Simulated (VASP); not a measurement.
Output of a VASP run:

**OSZICAR**
```
       N       E                     dE             d eps       ncg     rms          rms(c)
DAV:   1     0.308141902094E+03    0.30814E+03   -0.20298E+04  1376   0.129E+03
DAV:   2    -0.306814009546E+02   -0.33882E+03   -0.33231E+03  1620   0.331E+02
DAV:   3    -0.490309510524E+02   -0.18350E+02   -0.18033E+02  1584   0.708E+01
DAV:   4    -0.494256506803E+02   -0.39470E+00   -0.38931E+00  1576   0.101E+01
DAV:   5    -0.494352265506E+02   -0.95759E-02   -0.95623E-02  1633   0.135E+00    0.231E+01
DAV:   6    -0.476802341356E+02    0.17550E+01   -0.10400E+01  1552   0.155E+01    0.109E+01
DAV:   7    -0.474711140360E+02    0.20912E+00   -0.37671E+00  1494   0.751E+00    0.418E+00
DAV:   8    -0.473463669230E+02    0.12475E+00   -0.60762E-01  1627   0.407E+00    0.754E-01
DAV:   9    -0.473454668109E+02    0.90011E-03   -0.47581E-02  1713   0.997E-01    0.319E-01
DAV:  10    -0.473442622149E+02    0.12046E-02   -0.16371E-02  1645   0.709E-01    0.164E-01
DAV:  11    -0.473440602964E+02    0.20192E-03   -0.33842E-03  1588   0.294E-01    0.926E-02
DAV:  12    -0.473440244369E+02    0.35860E-04   -0.14831E-04  1560   0.757E-02    0.333E-02
DAV:  13    -0.473440147702E+02    0.96667E-05   -0.77429E-05  1567   0.417E-02    0.339E-03
DAV:  14    -0.473440149420E+02   -0.17178E-06   -0.18588E-06   952   0.841E-03
   1 F= -.47344015E+02 E0= -.47343288E+02  d E =-.473440E+02
       N       E                     dE             d eps       ncg     rms          rms(c)
DAV:   1    -0.473449264849E+02   -0.91171E-03   -0.33159E-02  1423   0.118E+00    0.138E-01
DAV:   2    -0.473444436687E+02    0.48282E-03   -0.15007E-03  1512   0.218E-01    0.621E-02
DAV:   3    -0.473443119587E+02    0.13171E-03   -0.40083E-04  1540   0.130E-01    0.310E-02
DAV:   4    -0.473443013387E+02    0.10620E-04   -0.35396E-05  1640   0.308E-02    0.208E-02
DAV:   5    -0.473442994731E+02    0.18656E-05   -0.90987E-06  1545   0.137E-02    0.493E-03
DAV:   6    -0.473442991571E+02    0.31595E-06   -0.10460E-06   877   0.682E-03
   2 F= -.47344299E+02 E0= -.47343572E+02  d E =-.284215E-03
```

File OUTCAR:
```
------------------------ aborting loop because EDIFF is reached ----------------------------------------
  FORCE on cell =-STRESS in cart. coord.  units (eV):
  Direction    XX          YY          ZZ          XY          YZ          ZX
  --------------------------------------------------------------------------------------
  Total        0.0186244      0.0186244      0.0704023      0.0000000      0.0000000     -0.0000000
  in kB        0.2452905      0.2452905      0.9272261      0.0000000      0.0000000     -0.0000000
  external PRESSURE =       0.4726024 kB  Pullay stress =       0.0000000 kB
  volume of cell :      121.65
      direct lattice vectors                 reciprocal lattice vectors
     3.399293021  0.000000000  0.000000000     0.294178817  0.169844227 -0.000000000
    -1.699646510  2.943873980 -0.000000000     0.000000000  0.339688454 -0.000000000
     0.000000000  0.000000000 12.156375994    -0.000000000  0.000000000  0.082261358
  FREE ENERGIE OF THE ION-ELECTRON SYSTEM (eV)
  ---------------------------------------------------
  free  energy   TOTEN  =       -47.3442991571 eV

  energy  without entropy=      -47.3421174205  energy(sigma->0) =      -47.34357191

 reached required accuracy - stopping structural energy minimisation
```
(Selected blocks of OUTCAR.)

File POSCAR:
```
TaSe2
1
    3.3960912546     0.0000000000    -0.0000000000
   -1.6980456273     2.9411011691     0.0000000000
    0.0000000000    -0.0000000000    12.1637881574
Ta Se
2 4
Direct
  0.0000000000   0.0000000000   0.2500000000
  0.0000000000   0.0000000000   0.7500000000
  0.3333330000   0.6666670000   0.1133293075
  0.6666670000   0.3333330000   0.6133293075
  0.3333330000   0.6666670000   0.3866706925
  0.6666670000   0.3333330000   0.8866706925
```

Task: Reconstruct the remaining input files.

Result: This is not unique; one that fits is the input of the run itself, LDA (Ceperley-Alder, Perdew-Zunger), plane waves, VASP's LDA PAW potentials (set 64).

File KPOINTS:
```
Automatic mesh
0
Gamma
9 9 3
0 0 0
```

INCAR:
```
ENCUT  =  400   ! plane-wave cut-off (eV)
LCHARG  =  .FALSE.
NELM  =  100   ! most electronic steps
LMAXMIX  =  6   ! l cut-off of mixed one-centre charges
LWAVE  =  .FALSE.
LASPH  =  .TRUE.
LREAL  =  .FALSE.
SIGMA  =  0.1   ! width (eV)
IBRION  =  2
EDIFF  =  1E-6
ALGO  =  Normal
SYSTEM  =  TaSe2
EDIFFG  =  -0.02
ISMEAR  =  1   ! Methfessel-Paxton
ISIF  =  3
NSW  =  60
PREC  =  Accurate
```

POTCAR, in this order: Ta_pv Se (LDA.64 set). Program: vasp_std.

The structure comes from a measured TaSe2 entry (P6_3/mmc) of the Crystallography Open Database, whose conditions weren't checked. This run relaxes it. Symmetry was kept, so distortions that lower it aren't found. The start is the result of an earlier pass.
